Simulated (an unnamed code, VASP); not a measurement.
# SnTeSe in two plane-wave programs, part 2 of 2

One calculation is typed for both programs; each brings its own data sets. How far apart do they land? The cell is taken from a series of runs on this material, whose earlier steps may have relaxed, scaled, displaced or heated it; both programs get it as it stands.

VASP 6.6.1 and the unnamed code.

So far: The starting structure; the unnamed code: zone-centre phonons, PBE.

## Step 3: VASP: zone-centre phonons, PBE

Level of this step: PBE; plane waves and PAW (Sn_d, Se, Te) (VASP).

The same cell, functional, mesh and smearing now go to VASP, with its own data sets.

Lines of VASP's logs that name or quote its potential files are left out.

The input, INCAR:

```
SYSTEM = SnTeSe
PREC = Accurate
ENCUT = 500
EDIFF = 1E-08
NELM = 120
ISMEAR = 1
SIGMA = 0.2
LREAL = .FALSE.
ALGO = Normal
GGA = PE
NBANDS = 19
LORBIT = 11
LWAVE = .FALSE.
LCHARG = .FALSE.
ISIF = 2
IBRION = 8
LASPH = .TRUE.
GGA_COMPAT = .FALSE.
EFERMI = MIDGAP
NELMDL = -8
KPAR = 2
```

The input, POSCAR:

```
SnTeSe
1.0
    4.1922428927      0.0000000000      0.0000000000
   -2.0961214463      3.6305888439      0.0000000000
    0.0000000000      0.0000000000     30.0000000000
Sn Se Te
1 1 1
Direct
    0.0000000000      0.0000000000      0.3347732470
    0.3333333333      0.6666666667      0.3850708312
    0.6666666667      0.3333333333      0.2768225883
```

The input, KPOINTS:

```
Automatic mesh
0
Gamma
12 12 1
0 0 0
```

Potentials, in the order of the species: Sn_d, Se and Te (PBE family, release 64).

Launch:

```bash
mpirun -np 2 vasp_std
```

Numbers of over 12 decimals in the logs are rounded to 6 here.

What it wrote:

```text
[banner, memory and clock lines left out]
running    2 mpi-ranks, on    1 nodes
 distrk:  each k-point on    1 cores,    2 groups
 distr:  one band on    1 cores,    1 groups

 POSCAR found type information on POSCAR SnSeTe
 POSCAR found :  3 types and       3 ions
 LDA part: xc-table for (Slater+PW92), standard interpolation
 POSCAR, INCAR and KPOINTS ok, starting setup
 FFT: planning ... GRIDC
 FFT: planning ... GRID_SOFT
 FFT: planning ... GRID
 WAVECAR not read
 entering main loop
       N       E                     dE             d eps       ncg     rms          rms(c)
DAV:   1     0.161764205549E+03    0.16176E+03   -0.97265E+03   874   0.950E+02
DAV:   2     0.724189281973E+01   -0.15452E+03   -0.15137E+03  1012   0.206E+02
DAV:   3    -0.105462507165E+02   -0.17788E+02   -0.17713E+02   901   0.789E+01
DAV:   4    -0.111264670341E+02   -0.58022E+00   -0.57930E+00  1068   0.173E+01
DAV:   5    -0.111353135684E+02   -0.88465E-02   -0.88461E-02  1057   0.194E+00
DAV:   6    -0.111354256289E+02   -0.11206E-03   -0.11206E-03  1082   0.199E-01
DAV:   7    -0.111354296172E+02   -0.39882E-05   -0.39877E-05  1100   0.323E-02
DAV:   8    -0.111354296918E+02   -0.74663E-07   -0.74578E-07  1082   0.421E-03    0.516E+00
DAV:   9    -0.109085352041E+02    0.22689E+00   -0.79040E-01   877   0.666E+00    0.318E+00
DAV:  10    -0.109051154278E+02    0.34198E-02   -0.29507E-01   770   0.303E+00    0.945E-01
DAV:  11    -0.109020227672E+02    0.30927E-02   -0.44326E-02   873   0.123E+00    0.330E-01
DAV:  12    -0.109013914947E+02    0.63127E-03   -0.42513E-03   979   0.478E-01    0.230E-01
DAV:  13    -0.109015748778E+02   -0.18338E-03   -0.16327E-03   878   0.183E-01    0.709E-02
DAV:  14    -0.109015686962E+02    0.61816E-05   -0.42231E-04   955   0.101E-01    0.298E-02
[...]
DAV:  24    -0.109016919576E+02   -0.16115E-05   -0.20509E-08   718   0.440E-04    0.191E-04
DAV:  25    -0.109016923435E+02   -0.38590E-06   -0.19481E-09   819   0.252E-04    0.166E-04
DAV:  26    -0.109016926347E+02   -0.29116E-06   -0.12804E-09   768   0.173E-04    0.824E-05
DAV:  27    -0.109016927441E+02   -0.10941E-06    0.82878E-10   816   0.942E-05    0.380E-05
DAV:  28    -0.109016928157E+02   -0.71641E-07    0.12694E-09   682   0.673E-05    0.134E-05
DAV:  29    -0.109016928591E+02   -0.43355E-07    0.13805E-09   625   0.419E-05    0.127E-05
DAV:  30    -0.109016928801E+02   -0.21052E-07    0.15074E-09   671   0.352E-05    0.926E-06
DAV:  31    -0.109016928852E+02   -0.50168E-08    0.15766E-09   561   0.174E-05
   1 F= -.10901693E+02 E0= -.10903898E+02  d E =0.661604E-02
 Linear response reoptimize wavefunctions to high precision
DAV:   1    -0.109016928888E+02   -0.36221E-08    0.15819E-09   689   0.156E-05
DAV:   2    -0.109016928887E+02    0.60027E-10    0.16035E-09   514   0.601E-06
DAV:   3    -0.109016928888E+02   -0.85493E-10    0.15861E-09   490   0.298E-06
 Linear response DOF=           6
 Linear response progress:
  Degree of freedom:   1/  6
       N       E                     dE             d eps       ncg     rms          rms(c)
RMM:   1    -0.211138743231E+00   -0.21114E+00    0.53832E-01  3319   0.122E+01
RMM:   2    -0.216491761263E+00   -0.53530E-02   -0.15117E-02  5102   0.853E-01    0.815E-02
RMM:   3    -0.216355916858E+00    0.13584E-03   -0.12799E-03  5544   0.246E-01    0.429E-02
RMM:   4    -0.216115429235E+00    0.24049E-03   -0.13826E-04  5728   0.819E-02    0.209E-02
RMM:   5    -0.215990140309E+00    0.12529E-03   -0.24535E-05  5584   0.349E-02    0.587E-03
RMM:   6    -0.215989811264E+00    0.32904E-06   -0.35197E-06  6251   0.134E-02    0.274E-03
RMM:   8    -0.215999636221E+00    0.44073E-06   -0.23832E-07  6358   0.207E-03    0.243E-04
RMM:   9    -0.216001461378E+00   -0.18252E-05   -0.72801E-08  6050   0.920E-04    0.269E-05
RMM:  10    -0.216001702382E+00   -0.24100E-06   -0.32370E-09  6518   0.426E-04    0.234E-05
RMM:  11    -0.216001798770E+00   -0.96388E-07   -0.37576E-08  6276   0.204E-04    0.170E-05
RMM:  12    -0.216001869657E+00   -0.70886E-07   -0.23840E-08  6283   0.108E-04    0.515E-06
RMM:  13    -0.216001835474E+00    0.34182E-07   -0.28764E-08  6304   0.594E-05    0.166E-06
RMM:  14    -0.216001827231E+00    0.82436E-08    0.37267E-09  6439   0.341E-05    0.155E-06
 first order change of Fermi-energy  -0.36591E-04
 force on displaced ion       1 direction 1 :  -2.847  -0.000   0.000
 Linear response progress:
  Degree of freedom:   2/  6
       N       E                     dE             d eps       ncg     rms          rms(c)
RMM:   1    -0.232438047388E+00   -0.23244E+00    0.60918E-01   863   0.128E+01
RMM:   2    -0.236627438057E+00   -0.41894E-02   -0.16854E-02  1315   0.885E-01    0.111E-01
RMM:   3    -0.235815063389E+00    0.81237E-03   -0.19011E-03  1451   0.276E-01    0.717E-02
RMM:   4    -0.235350784011E+00    0.46428E-03   -0.23883E-04  1430   0.103E-01    0.419E-02
RMM:   5    -0.234897133640E+00    0.45365E-03   -0.11039E-04  1458   0.654E-02    0.130E-02
RMM:   6    -0.234842520373E+00    0.54613E-04   -0.16722E-05  1540   0.268E-02    0.666E-03
RMM:   7    -0.234908277334E+00   -0.65757E-04   -0.35666E-06  1484   0.116E-02    0.138E-03
RMM:   8    -0.234902065745E+00    0.62116E-05   -0.62242E-07  1546   0.539E-03    0.122E-03
RMM:   9    -0.234907192487E+00   -0.51267E-05    0.40452E-07  1532   0.240E-03    0.535E-04
[...]
first order change of Fermi-energy   0.22980E+01
 force on displaced ion       1 direction 3 :  -0.000  -0.000 -10.751
 Linear response progress:
  Degree of freedom:   3/  6
       N       E                     dE             d eps       ncg     rms          rms(c)
RMM:   1    -0.814371034232E-01   -0.81437E-01    0.84500E-02  6434   0.133E+00
RMM:   2    -0.807264595680E-01    0.71064E-03   -0.25013E-03  4802   0.243E-01    0.865E-02
RMM:   3    -0.808972763907E-01   -0.17082E-03   -0.17262E-04  5389   0.717E-02    0.450E-02
RMM:   4    -0.811626980417E-01   -0.26542E-03   -0.63539E-05  5471   0.441E-02    0.740E-03
RMM:   5    -0.811762284264E-01   -0.13530E-04   -0.43189E-06  5752   0.132E-02    0.317E-03
RMM:   6    -0.811734720966E-01    0.27563E-05   -0.21481E-07  5800   0.353E-03    0.122E-03
RMM:   7    -0.811795104534E-01   -0.60384E-05   -0.12606E-07  5667   0.135E-03    0.349E-04
RMM:   8    -0.811816688247E-01   -0.21584E-05    0.16100E-08  5914   0.509E-04    0.774E-05
RMM:   9    -0.811815185406E-01    0.15028E-06    0.10777E-07  5948   0.201E-04    0.155E-05
RMM:  10    -0.811816172907E-01   -0.98750E-07   -0.87125E-08  6468   0.635E-05    0.947E-06
RMM:  11    -0.811816651930E-01   -0.47902E-07    0.58812E-08  5752   0.234E-05    0.352E-06
RMM:  12    -0.811816761712E-01   -0.10978E-07    0.25100E-08  6289   0.724E-06    0.128E-06
RMM:  13    -0.811816769057E-01   -0.73446E-09   -0.37376E-09  4718   0.230E-06    0.620E-07
 first order change of Fermi-energy   0.76387E-04
 force on displaced ion       2 direction 1 :  -1.600  -0.001  -0.000
 Linear response progress:
  Degree of freedom:   4/  6
       N       E                     dE             d eps       ncg     rms          rms(c)
RMM:   1    -0.109041905586E+00   -0.10904E+00    0.83485E-02  1625   0.135E+00
RMM:   2    -0.107877806489E+00    0.11641E-02   -0.22379E-03  1288   0.225E-01    0.741E-02
RMM:   3    -0.107676127938E+00    0.20168E-03   -0.20120E-04  1405   0.754E-02    0.376E-02
RMM:   4    -0.107642929629E+00    0.33198E-04   -0.51651E-05  1407   0.360E-02    0.221E-02
RMM:   5    -0.107632071663E+00    0.10858E-04   -0.23444E-05  1400   0.257E-02    0.782E-03
RMM:   6    -0.107629849308E+00    0.22224E-05   -0.20572E-06  1456   0.867E-03    0.325E-03
RMM:   7    -0.107628352077E+00    0.14972E-05   -0.37976E-07  1389   0.334E-03    0.762E-04
RMM:   8    -0.107629568687E+00   -0.12166E-05   -0.10022E-09  1358   0.125E-03    0.348E-04
RMM:   9    -0.107630610378E+00   -0.10417E-05    0.21695E-08  1447   0.743E-04    0.151E-04
RMM:  10    -0.107631431545E+00   -0.82117E-06    0.16953E-07  1424   0.441E-04    0.808E-05
RMM:  11    -0.107632737354E+00   -0.13058E-05    0.50757E-09  1429   0.443E-04    0.662E-05
RMM:  12    -0.107633453045E+00   -0.71569E-06   -0.23647E-07  1482   0.243E-04    0.304E-05
RMM:  13    -0.107633595221E+00   -0.14218E-06    0.54554E-08  1423   0.111E-04    0.245E-05
RMM:  14    -0.107633545356E+00    0.49865E-07    0.23547E-08  1448   0.901E-05    0.106E-05
RMM:  15    -0.107633561093E+00   -0.15737E-07   -0.28025E-08  1576   0.330E-05    0.509E-06
RMM:  16    -0.107633577484E+00   -0.16392E-07   -0.85394E-09  1436   0.344E-05    0.373E-06
RMM:  17    -0.107633572137E+00    0.53477E-08    0.14878E-08  1437   0.166E-05    0.177E-06
 first order change of Fermi-energy  -0.16376E+00
 force on displaced ion       2 direction 3 :  -0.000   0.000  -5.942
 Linear response progress:
  Degree of freedom:   5/  6
       N       E                     dE             d eps       ncg     rms          rms(c)
RMM:   1    -0.451996509594E-01   -0.45200E-01    0.36089E-02  6352   0.885E-01
RMM:   2    -0.450076389849E-01    0.19201E-03   -0.20846E-03  5061   0.226E-01    0.681E-02
RMM:   3    -0.451200047080E-01   -0.11237E-03   -0.15131E-04  5444   0.678E-02    0.449E-02
RMM:   4    -0.452665500147E-01   -0.14655E-03   -0.28728E-05  5564   0.317E-02    0.121E-02
RMM:   5    -0.453131581323E-01   -0.46608E-04   -0.25208E-06  6012   0.105E-02    0.350E-03
RMM:   6    -0.453166284577E-01   -0.34703E-05   -0.48808E-07  5547   0.381E-03    0.563E-04
RMM:   7    -0.453186789826E-01   -0.20505E-05   -0.28023E-08  5875   0.103E-03    0.258E-04
RMM:   8    -0.453197773683E-01   -0.10984E-05    0.42552E-08  5531   0.434E-04    0.471E-05
RMM:   9    -0.453197664353E-01    0.10933E-07    0.43888E-08  6308   0.131E-04    0.221E-05
RMM:  10    -0.453197478203E-01    0.18615E-07   -0.11213E-07  5585   0.529E-05    0.884E-06
RMM:  11    -0.453197862147E-01   -0.38394E-07   -0.43228E-08  6476   0.171E-05    0.535E-06
RMM:  12    -0.453198128167E-01   -0.26602E-07    0.16407E-08  5441   0.648E-06    0.934E-07
RMM:  13    -0.453198129788E-01   -0.16212E-09    0.20708E-08  5171   0.249E-06    0.508E-07
 first order change of Fermi-energy  -0.75645E-04
 force on displaced ion       3 direction 1 :  -1.908   0.000   0.000
 Linear response progress:
  Degree of freedom:   6/  6
       N       E                     dE             d eps       ncg     rms          rms(c)
RMM:   1    -0.728250574005E-01   -0.72825E-01    0.44916E-02  1617   0.954E-01
RMM:   2    -0.724169389336E-01    0.40812E-03   -0.19159E-03  1350   0.212E-01    0.907E-02
RMM:   3    -0.721788788937E-01    0.23806E-03   -0.29849E-04  1417   0.810E-02    0.528E-02
RMM:   4    -0.721287951504E-01    0.50084E-04   -0.48626E-05  1405   0.332E-02    0.326E-02
RMM:   5    -0.720928676304E-01    0.35928E-04   -0.23283E-05  1386   0.240E-02    0.977E-03
RMM:   6    -0.720928859834E-01   -0.18353E-07   -0.15738E-06  1478   0.802E-03    0.703E-03
RMM:   7    -0.720932996696E-01   -0.41369E-06   -0.60449E-07  1320   0.430E-03    0.240E-03
RMM:   8    -0.720946227241E-01   -0.13231E-05   -0.16559E-07  1338   0.174E-03    0.810E-04
RMM:   9    -0.720981556171E-01   -0.35329E-05   -0.10443E-09  1358   0.131E-03    0.467E-04
RMM:  10    -0.720991331408E-01   -0.97752E-06   -0.80918E-08  1550   0.551E-04    0.386E-04
RMM:  11    -0.721011564673E-01   -0.20233E-05   -0.88284E-07  1392   0.596E-04    0.142E-04
RMM:  12    -0.721014542484E-01   -0.29778E-06   -0.12674E-06  1556   0.225E-04    0.788E-05
RMM:  13    -0.721016963704E-01   -0.24212E-06   -0.42102E-08  1516   0.268E-04    0.313E-05
RMM:  14    -0.721017155031E-01   -0.19133E-07   -0.98218E-08  1461   0.956E-05    0.305E-05
RMM:  15    -0.721017057327E-01    0.97705E-08   -0.12720E-08  1469   0.115E-04    0.240E-05
 first order change of Fermi-energy  -0.21346E+01
 force on displaced ion       3 direction 3 :  -0.000  -0.000  -5.950
 Linear response finished
```

OUTCAR, selected parts (step 3):

```text
ion  position               nearest neighbor table
   1  0.000  0.000  0.335-   2 2.85   2 2.85   2 2.85   3 2.98   3 2.98   3 2.98
   2  0.333  0.667  0.385-   1 2.85   1 2.85   1 2.85
   3  0.667  0.333  0.277-   1 2.98   1 2.98   1 2.98

  LATTYP: Found a hexagonal cell.
 ALAT       =     4.1922428927
 C/A-ratio  =     7.1560739127

 Subroutine GETGRP returns: Found  6 space group operations
 (whereof  6 operations were pure point group operations)

The static configuration has the point symmetry C_3v.

 Found     19 irreducible k-points:

   k-points           NKPTS =     19   k-points in BZ     NKDIM =     19   number of bands    NBANDS=     19

   dimension x,y,z NGX =    32 NGY =   32 NGZ =  224
   dimension x,y,z NGXF=    64 NGYF=   64 NGZF=  448

   ENCUT  =  500.0 eV  36.75 Ry    6.06 a.u.   7.64  7.64 54.70*2*pi/ulx,y,z

   NELECT =      26.0000    total number of electrons

 k-points in reciprocal lattice and weights: Automatic mesh
   0.00000000  0.00000000  0.00000000       0.007
   0.08333333 -0.00000000  0.00000000       0.042
   0.16666667 -0.00000000  0.00000000       0.042
   0.25000000  0.00000000  0.00000000       0.042
   0.33333333 -0.00000000  0.00000000       0.042
   0.41666667 -0.00000000  0.00000000       0.042
   0.50000000  0.00000000  0.00000000       0.021
   0.08333333  0.08333333  0.00000000       0.042
   0.16666667  0.08333333  0.00000000       0.083
[...]
0.33333333  0.25000000  0.00000000       0.083
   0.33333333  0.33333333  0.00000000       0.014

 average (electrostatic) potential at core
       1-110.6887       2 -61.3162       3 -97.2610

  Total       -2.2134735     -2.2134735      0.0144670     -0.0000000      0.0000000     -0.0000000
  in kB       -7.7667649     -7.7667649      0.0507626     -0.0000000      0.0000000     -0.0000000
  external PRESSURE =      -5.1609224 kB  Pullay stress =       0.0000000 kB

  energy-cutoff  :      500.00
  volume of cell :      456.61
      direct lattice vectors                 reciprocal lattice vectors
     4.192242893  0.000000000  0.000000000     0.238535797  0.137718707  0.000000000
    -2.096121446  3.630588844  0.000000000     0.000000000  0.275437413  0.000000000
     0.000000000  0.000000000 30.000000000     0.000000000  0.000000000  0.033333333

 POSITION                                       TOTAL-FORCE (eV/Angst)
 -----------------------------------------------------------------------------------
      0.00000      0.00000     10.04320         0.000000      0.000000     -0.007241
     -0.00000      2.42039     11.55212        -0.000000     -0.000000      0.012059
      2.09612      1.21020      8.30468        -0.000000      0.000000     -0.004818
 -----------------------------------------------------------------------------------
    total drift:                                0.000000      0.000000      0.000023

 Eigenvectors and eigenvalues of the dynamical matrix
 ----------------------------------------------------

   1 f  =    6.011129 THz    37.769035 2PiTHz  200.509668 cm-1    24.860019 meV
             X         Y         Z           dx          dy          dz
      0.000000  0.000000 10.043197    -0.000000    0.000000   -0.770759
     -0.000000  2.420393 11.552125    -0.000000    0.000000    0.562924
      2.096121  1.210196  8.304678     0.000000   -0.000000    0.298408

   2 f  =    3.973281 THz    24.964859 2PiTHz  132.534381 cm-1    16.432162 meV
             X         Y         Z           dx          dy          dz
      0.000000  0.000000 10.043197    -0.000000    0.000000    0.205621
     -0.000000  2.420393 11.552125     0.000000   -0.000000    0.663081
      2.096121  1.210196  8.304678     0.000000   -0.000000   -0.719752

   3 f  =    3.041303 THz    19.109069 2PiTHz  101.446940 cm-1    12.577812 meV
             X         Y         Z           dx          dy          dz
      0.000000  0.000000 10.043197     0.624016    0.482877   -0.000000
     -0.000000  2.420393 11.552125    -0.397677   -0.307731   -0.000000
      2.096121  1.210196  8.304678    -0.279154   -0.216015   -0.000000

   4 f  =    3.041303 THz    19.109069 2PiTHz  101.446940 cm-1    12.577812 meV
             X         Y         Z           dx          dy          dz
      0.000000  0.000000 10.043197    -0.482877    0.624016   -0.000000
     -0.000000  2.420393 11.552125     0.307731   -0.397677   -0.000000
      2.096121  1.210196  8.304678     0.216015   -0.279154    0.000000

   5 f  =    2.284694 THz    14.355153 2PiTHz   76.209176 cm-1     9.448729 meV
             X         Y         Z           dx          dy          dz
      0.000000  0.000000 10.043197    -0.111713   -0.086443    0.000000
     -0.000000  2.420393 11.552125    -0.559647   -0.433052    0.000000
      2.096121  1.210196  8.304678     0.547541    0.423685    0.000000

   6 f  =    2.284694 THz    14.355153 2PiTHz   76.209176 cm-1     9.448729 meV
             X         Y         Z           dx          dy          dz
      0.000000  0.000000 10.043197     0.086443   -0.111713    0.000000
     -0.000000  2.420393 11.552125     0.433052   -0.559647    0.000000
      2.096121  1.210196  8.304678    -0.423685    0.547541   -0.000000

   7 f/i=    0.008276 THz     0.052001 2PiTHz    0.276063 cm-1     0.034227 meV
             X         Y         Z           dx          dy          dz
      0.000000  0.000000 10.043197    -0.000000   -0.000000   -0.603035
     -0.000000  2.420393 11.552125    -0.000000   -0.000000   -0.493396
      2.096121  1.210196  8.304678    -0.000000   -0.000000   -0.626825

   8 f/i=    0.023863 THz     0.149939 2PiTHz    0.796000 cm-1     0.098691 meV
             X         Y         Z           dx          dy          dz
      0.000000  0.000000 10.043197    -0.379832    0.461747    0.000000
     -0.000000  2.420393 11.552125    -0.315354    0.383364    0.000000
      2.096121  1.210196  8.304678    -0.399822    0.486049    0.000000

   9 f/i=    0.023863 THz     0.149939 2PiTHz    0.796000 cm-1     0.098691 meV
             X         Y         Z           dx          dy          dz
      0.000000  0.000000 10.043197    -0.461747   -0.379832    0.000000
     -0.000000  2.420393 11.552125    -0.383364   -0.315354    0.000000
      2.096121  1.210196  8.304678    -0.486049   -0.399822    0.000000

 ELASTIC MODULI CONTR FROM IONIC RELAXATION (kBar)
 Direction    XX          YY          ZZ          XY          YZ          ZX
 --------------------------------------------------------------------------------
 XX         -29.6299    -18.7661    -53.6659     -0.0000     -1.7872     -0.0000
 YY         -18.7661    -29.6299    -53.6659     -0.0000      1.7872      0.0000
 ZZ         -53.6659    -53.6659   -119.0271     -0.0000      0.0000      0.0000
 XY          -0.0000     -0.0000     -0.0000     -5.4319      0.0000     -2.6779
 YZ          -1.7872      1.7872      0.0000      0.0000    -19.3692     -0.0000
 ZX          -0.0000      0.0000      0.0000     -2.6779     -0.0000    -60.0304
 --------------------------------------------------------------------------------
```

Methfessel-Paxton smearing is not meant for a cell with a gap.

## Step 4: Side by side

Known differences besides the potentials themselves: the unnamed code cuts the interaction across the vacuum, VASP repeats the sheet without a dipole correction; the data sets hold 46 valence electrons in the unnamed code (on its PAW soft_1 files) and 26 in VASP; the cutoff is 420 eV in the unnamed code and 500 eV in VASP. Total energies have different zeros and are not compared.

Both answers:

```
                  quantity  unnamed  VASP  difference
optical mode 1 to 2 (cm⁻¹)    76.2   76.2     -0.03 %
optical mode 3 to 4 (cm⁻¹)   100.3  101.4     -1.16 %
     optical mode 5 (cm⁻¹)   132.4  132.5     -0.12 %
     optical mode 6 (cm⁻¹)   199.8  200.5     -0.37 %
```

Modes are paired by rising frequency, not by their patterns, so a pair may set unlike modes beside each other; they are those without the splitting of longitudinal modes. Where the cell holds vacuum, a pressure given here is an average over it and none of the material.

## Step 5: Results

| Item | Value |
| --- | --- |
| r.m.s. difference of the optical zone-centre modes, each program's sorted by frequency (zone-centre phonons, PBE) | 0.75 cm⁻¹ |
| difference in optical mode 3 to 4 (zone-centre phonons, PBE) | -1.2 % |

**Reading.** The r.m.s. difference of the optical zone-centre modes, each program's sorted by frequency is 0.75 cm⁻¹ (zone-centre phonons, PBE). The data sets hold unlike numbers of valence electrons (46 in the unnamed code and 26 in VASP), so part of the differences may come from the potentials. Among the rows given in per cent, the largest difference of the zone-centre phonons, PBE pair is in optical mode 3 to 4, -1.2 %. How closely two codes agree says nothing of how well the functional describes the real material.

[Lines on the potential files, build, host, timing and source positions are cut from VASP's logs without a mark.]

[Logs are printed without paths, hosts, clocks, repeated set-up lines and the standing remarks that a program may print on its own settings, such as how far it seeks lower states.]

[Hosts, paths, dates, database ids (printed as entryN), source tags and the programs' standing remarks are cut or masked in the printed files.]

[VASP runs that did not converge can be left out without a line of their own.]
